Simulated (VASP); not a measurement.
# PdS2 (Fm-3m) in VASP: a series of runs, part 2 of 2

VASP 6.6.1.

## Step 3: Single point, PBE

This run uses another cell than the first one, of 17.76 Å³/atom.

The input, INCAR:

```
PREC = Accurate ; ENCUT = 500
EDIFF = 1E-6 ; ISMEAR = -1
SIGMA = 0.02 ; LREAL = False
LASPH = True ; NELM = 120
ALGO = Normal ; ISIF = 2
LWAVE = False ; LCHARG = False
GGA = PE ; NBANDS = 18
GGA_COMPAT = False
```

The input, KPOINTS:

```
regular mesh
0
Gamma
  6 6 6
```

The input, POSCAR:

```
PdS2
1.0
    0.0000000000      2.9867026356      2.9867026356
    2.9867026356      0.0000000000      2.9867026356
    2.9867026356      2.9867026356      0.0000000000
Pd S
1 2
Direct
    0.0000000000      0.0000000000      0.0000000000
    0.2500000000      0.2500000000      0.2500000000
    0.7500000000      0.7500000000      0.7500000000
```

Potentials or basis: VASP PAW PBE potentials, release 64 (Pd, S).

The run is started by

```bash
cat potpaw_PBE.64/Pd/POTCAR potpaw_PBE.64/S/POTCAR > POTCAR
mpirun -np 1 vasp_std > vasp.out
```

OUTCAR:

```text
PREC = Accurate
   ENCUT = 500
   EDIFF = 1E-6
   ISMEAR = -1
   LREAL = False
   LASPH = True
   NELM = 120
   ISIF = 2
   GGA = PE

 ion  position               nearest neighbor table
   1  0.000  0.000  0.000-   3 2.59   3 2.59   3 2.59   2 2.59   3 2.59   2 2.59   2 2.59   2 2.59

   2  0.250  0.250  0.250-   1 2.59   1 2.59   1 2.59   1 2.59
   3  0.750  0.750  0.750-   1 2.59   1 2.59   1 2.59   1 2.59

  LATTYP: Found a face centered cubic cell.
 ALAT       =     5.9734052712

  Lattice vectors:

 A1 = (   0.0000000000,   2.9867026356,   2.9867026356)
 A2 = (   2.9867026356,   0.0000000000,   2.9867026356)
 A3 = (   2.9867026356,   2.9867026356,   0.0000000000)

Analysis of symmetry for initial positions (statically):
=====================================================================
 Subroutine PRICEL returns:
 Original cell was already a primitive cell.

 Routine SETGRP: Setting up the symmetry group for a
 face centered cubic supercell.

 Subroutine GETGRP returns: Found 48 space group operations
 (whereof 48 operations were pure point group operations)
 out of a pool of 48 trial point group operations.

The static configuration has the point symmetry O_h .

Analysis of symmetry for dynamics (positions and initial velocities):
=====================================================================
 Subroutine PRICEL returns:
 Original cell was already a primitive cell.

 Routine SETGRP: Setting up the symmetry group for a
 face centered cubic supercell.

 Subroutine GETGRP returns: Found 48 space group operations
 (whereof 48 operations were pure point group operations)
 out of a pool of 48 trial point group operations.

The dynamic configuration has the point symmetry O_h .

 Subroutine INISYM returns: Found 48 space group operations
 (whereof 48 operations are pure point group operations),
 and found     1 'primitive' translations

----------------------------------------------------------------------------------------

                                     Primitive cell

  volume of cell :      53.2851

  direct lattice vectors                    reciprocal lattice vectors
     0.000000000  2.986702636  2.986702636    -0.167408698  0.167408698  0.167408698
     2.986702636  0.000000000  2.986702636     0.167408698 -0.167408698  0.167408698
     2.986702636  2.986702636  0.000000000     0.167408698  0.167408698 -0.167408698

  length of vectors
     4.223835374  4.223835374  4.223835374     0.289960371  0.289960371  0.289960371

  position of ions in fractional coordinates (direct lattice)
     0.000000000  0.000000000  0.000000000
     0.250000000  0.250000000  0.250000000
     0.750000000  0.750000000  0.750000000

  ion indices of the primitive-cell ions
   primitive index   ion index
                 1           1
                 2           2
                 3           3

----------------------------------------------------------------------------------------

 KPOINTS: regular mesh

Automatic generation of k-mesh.
 Grid dimensions read from file:
 generate k-points for:    6    6    6

 Generating k-lattice:

  Cartesian coordinates                     Fractional coordinates (reciprocal lattice)
    -0.027901450  0.027901450  0.027901450     0.166666667  0.000000000  0.000000000
     0.027901450 -0.027901450  0.027901450     0.000000000  0.166666667  0.000000000
     0.027901450  0.027901450 -0.027901450     0.000000000  0.000000000  0.166666667

  Length of vectors
     0.048326728  0.048326728  0.048326728

  Shift w.r.t. Gamma in fractional coordinates (k-lattice)
     0.000000000  0.000000000  0.000000000

 Subroutine IBZKPT returns following result:
 ===========================================

 Found     16 irreducible k-points:

 Following reciprocal coordinates:
            Coordinates               Weight
  0.000000  0.000000  0.000000      1.000000
  0.166667  0.000000  0.000000      8.000000
  0.333333  0.000000  0.000000      8.000000
  0.500000  0.000000  0.000000      4.000000
  0.166667  0.166667  0.000000      6.000000
  0.333333  0.166667  0.000000     24.000000
[... 8 lines left out ...]
 -0.333333  0.333333  0.166667     24.000000
 -0.333333  0.500000  0.166667     12.000000
   k-points           NKPTS =     16   k-points in BZ     NKDIM =     16   number of bands    NBANDS=     18
   number of dos      NEDOS =    301   number of ions     NIONS =      3
   total plane-waves  NPLWV =  32768
   dimension x,y,z NGX =    32 NGY =   32 NGZ =   32
   dimension x,y,z NGXF=    64 NGYF=   64 NGZF=   64
   ions per type =               1   2
   NGX,Y,Z   is equivalent  to a cutoff of  12.59, 12.59, 12.59 a.u.
   NGXF,Y,Z  is equivalent  to a cutoff of  25.19, 25.19, 25.19 a.u.
 SYSTEM =  unknown system
   PREC   = accura    normal or accurate (medium, high low for compatibility)
   ISTART =      0    job   : 0-new  1-cont  2-samecut
   ICHARG =      2    charge: 1-file 2-atom 10-const
   ISPIN  =      1    spin polarized calculation?
   LNONCOLLINEAR =      F non collinear calculations
   LSORBIT =      F    spin-orbit coupling
   LASPH  =      T    aspherical Exc in radial PAW
   ENCUT  =  500.0 eV  36.75 Ry    6.06 a.u.   7.70  7.70  7.70*2*pi/ulx,y,z
   NELM   =    120;   NELMIN=  2; NELMDL= -5     # of ELM steps
   EDIFF  = 0.1E-05   stopping-criterion for ELM
   LREAL  =      F    real-space projection
   EDIFFG = 0.1E-04   stopping-criterion for IOM
   NSW    =      0    number of steps for IOM
   IBRION =     -1    ionic relax: 0-MD 1-quasi-New 2-CG
   NFREE  =      0    steps in history (QN), initial steepest desc. (CG)
   ISIF   =      2    stress and relaxation
   ISYM   =      2    0-nonsym 1-usesym 2-fastsym
   POTIM  = 0.5000    time-step for ionic-motion
   TEBEG  =    0.0;   TEEND  =   0.0 temperature during run
   PSTRESS=    0.0 pullay stress
   NELECT =      22.0000    total number of electrons
   NUPDOWN=      -1.0000    fix difference up-down
   EMIN   =  10.00;   EMAX   =-10.00  energy-range for DOS
   EFERMI =   0.00;   METHOD = LEGACY
   ISMEAR =    -1;   SIGMA  =   0.02  broadening in eV -4-tet -1-fermi 0-gaus
   EFERMI_NEDOS =   21; number of points for ismear=-14 and -15
   IALGO  =     38    algorithm
   IMIX   =      4    mixing-type and parameters
     AMIX     =   0.40;   BMIX     =  1.00
     AMIX_MAG =   1.60;   BMIX_MAG =  1.00
  volume/ion in A,a.u.               =      17.76       119.86
  Fermi-wavevector in a.u.,A,eV,Ry     =   1.219028  2.303629 20.218661  1.486030
  Thomas-Fermi vector in A             =   2.354294
   LORBIT       =      0    0 simple, 1 ext, 2 COOP (PROOUT), +10 PAW based schemes
   GGA     = PE    functional components
   LHFCALC =     F    Hartree Fock is set to
   AEXX    =    0.0000 exact exchange contribution
   IVDW    =     0    specifies the selected vdW correction
   LEPSILON=     F    determine dielectric tensor
   LRPA    =     F    only Hartree local field effects (RPA)
 non-spin polarized calculation
  energy-cutoff  :      500.00
  volume of cell :       53.29
 maximum number of plane-waves:      1363
   NGX = 15   NGY = 15   NGZ = 15

 number of electron      21.9999997 magnetization

 Free energy of the ion-electron system (eV)
  ---------------------------------------------------
  ext. energy  EPLUGINS =         0.00000000
  ---------------------------------------------------
  free energy    TOTEN  =       -12.76082649 eV

  energy without entropy =      -12.75182746  energy(sigma->0) =      -12.75632698

 E-fermi :   7.2669     XC(G=0): -10.8253

 val. band max:        7.2538560486   @ k =  -0.1667   0.1667   0.0000
 cond. band min:       7.2695995579   @ k =   0.5000   0.3333   0.0000
 fundamental gap:      0.0157435093
 Fermi energy:         7.2668789590

 k-point     1 :       0.0000    0.0000    0.0000
  band No.  band energies     occupation
      1      -8.2254      2.00000
      2      -4.0677      2.00000
      3       0.8304      2.00000
      4       0.8304      2.00000
      5       0.8304      2.00000
      6       3.6640      2.00000
[... 10 lines left out ...]
     17      11.9660      0.00000
     18      15.1414      0.00000
[... 295 lines left out ...]
 k-point    16 :      -0.3333    0.5000    0.1667
  band No.  band energies     occupation
      1      -6.4211      2.00000
      2      -5.9522      2.00000
      3       0.0991      2.00000
      4       1.0912      2.00000
      5       2.2917      2.00000
      6       2.8191      2.00000
[... 10 lines left out ...]
     17      16.5728      0.00000
     18      17.2759      0.00000

------------------------ aborting loop because EDIFF is reached ----------------------------------------

  FORCE on cell =-STRESS in cart. coord.  units (eV):
  Direction    XX          YY          ZZ          XY          YZ          ZX
  --------------------------------------------------------------------------------------
  -------------------------------------------------------------------------------------
  Total       -0.0900975     -0.0900975     -0.0900975      0.0000000      0.0000000     -0.0000000
  in kB       -2.7090522     -2.7090522     -2.7090522      0.0000000      0.0000000     -0.0000000
  external PRESSURE =      -2.7090522 kB  Pullay stress =       0.0000000 kB

 VOLUME and BASIS-vectors are now :
 -----------------------------------------------------------------------------
  energy-cutoff  :      500.00
  volume of cell :       53.29
      direct lattice vectors                 reciprocal lattice vectors
     0.000000000  2.986702636  2.986702636    -0.167408698  0.167408698  0.167408698
     2.986702636  0.000000000  2.986702636     0.167408698 -0.167408698  0.167408698
     2.986702636  2.986702636  0.000000000     0.167408698  0.167408698 -0.167408698

 POSITION                                       TOTAL-FORCE (eV/Angst)
 -----------------------------------------------------------------------------------
      0.00000      0.00000      0.00000         0.000000     -0.000000      0.000000
      1.49335      1.49335      1.49335        -0.000000      0.000000     -0.000000
      4.48005      4.48005      4.48005         0.000000      0.000000     -0.000000
 -----------------------------------------------------------------------------------
    total drift:                                0.000000     -0.000000      0.000000

  FREE ENERGIE OF THE ION-ELECTRON SYSTEM (eV)
  ---------------------------------------------------
  free  energy   TOTEN  =       -12.7608264905 eV

  energy  without entropy=      -12.7518274597  energy(sigma->0) =      -12.75632698
```

stdout:

```text
POSCAR found type information on POSCAR PdS
 POSCAR found :  2 types and       3 ions
 scaLAPACK will be used
 LDA part: xc-table for (Slater+PW92), standard interpolation
 POSCAR, INCAR and KPOINTS ok, starting setup
 FFT: planning ... GRIDC
 FFT: planning ... GRID_SOFT
 FFT: planning ... GRID
 WAVECAR not read
 entering main loop
```

It took 12 s on 1 thread of Intel Xeon (Emerald Rapids), shared host; peak memory 0.17 GiB.

What came out:

```yaml
Free_energy: -12.7608 eV
Pressure: -0.3 GPa
Band_gap_on_the_k_mesh: zero (bands 11 and 12 overlap by 0.48 eV)
```

Caveat: the structure was generated, so it needn't be the stable form of PdS2.

## Step 4: Single point, PBE (18.83 Å³/atom)

This run uses another cell than the first one, of 18.83 Å³/atom.

The input, INCAR:

```
SYSTEM = PdS2
PREC = Accurate
ENCUT = 500
EDIFF = 1E-6
ISMEAR = -1
SIGMA = 0.02
LREAL = .FALSE.
LASPH = .TRUE.
NELM = 120
ALGO = Normal
ISIF = 2
LWAVE = .FALSE.
LCHARG = .FALSE.
GGA = PE
NBANDS = 18
GGA_COMPAT = .FALSE.
```

The input, KPOINTS:

```
Automatic mesh
0
G
  6 6 6
  0 0 0
```

The input, POSCAR:

```
PdS2
1.0
    0.0000000000      3.0452803041      3.0452803041
    3.0452803041      0.0000000000      3.0452803041
    3.0452803041      3.0452803041      0.0000000000
Pd S
1 2
Direct
    0.0000000000      0.0000000000      0.0000000000
    0.2500000000      0.2500000000      0.2500000000
    0.7500000000      0.7500000000      0.7500000000
```

The run is started by

```bash
cat potpaw_PBE.64/Pd/POTCAR potpaw_PBE.64/S/POTCAR > POTCAR
mpirun -np 1 vasp_std > vasp.out
```

Run time: 16 s. Hardware: 1 thread of Intel Xeon 8481C, shared host; peak memory 0.18 GiB.

Results (log left out):

| Item | Value |
| --- | --- |
| Free energy | -12.7006 eV |
| Pressure | -5.6 GPa |
| Band gap on the k mesh | zero (bands 11 and 12 overlap by 0.43 eV) |

Levels at points of the mesh, in eV from the Fermi level:
```csv
k point,band 7,band 8,band 9,band 10,band 11,band 12,band 13,band 14,band 15,band 16
"(0.00, 0.00, 0.00)",-3.28,-0.99,-0.99,-0.99,-0.03,-0.03,-0.03,4.33,4.48,4.48
"(0.50, 0.00, 0.00)",-3.17,-3.14,-3.14,-3.12,-2.07,0.10,0.10,6.27,7.05,8.26
"(0.50, 0.50, 0.00)",-3.97,-2.99,-2.92,-2.32,0.40,1.05,1.05,3.25,7.55,7.74
```

Caveat: the cell stands under tension; the structure was generated, so it needn't be the stable form of PdS2.

## Step 5: Summary

| level | cell | cutoff (eV) | gap on the mesh (eV) | pressure (GPa) |
| --- | --- | --- | --- | --- |
| r2SCAN | a = 4.253 Å, angles 60.0°, 3 atoms | 550 | none | -3.2 |
| PBE | a = 4.224 Å, angles 60.0°, 3 atoms | 500 | none | -0.3 |
| PBE | a = 4.307 Å, angles 60.0°, 3 atoms | 500 | none | -5.6 |

Alike in all rows: task single point; potentials or basis VASP PAW PBE potentials, release 64 (Pd, S); no spin polarisation; k mesh 6 × 6 × 6; smearing fermi-dirac 0.02 eV.

Caveats: the structure was generated, so it needn't be the stable form of PdS2; the cell stands under tension (at least some runs); the PAW data sets were made with another functional, which shifts forces and pressure a little (at least some runs).

Absolute energies hang on the potentials; compare differences alone.

The gap in the log of VASP goes by the Fermi energy; the results here count the filled bands.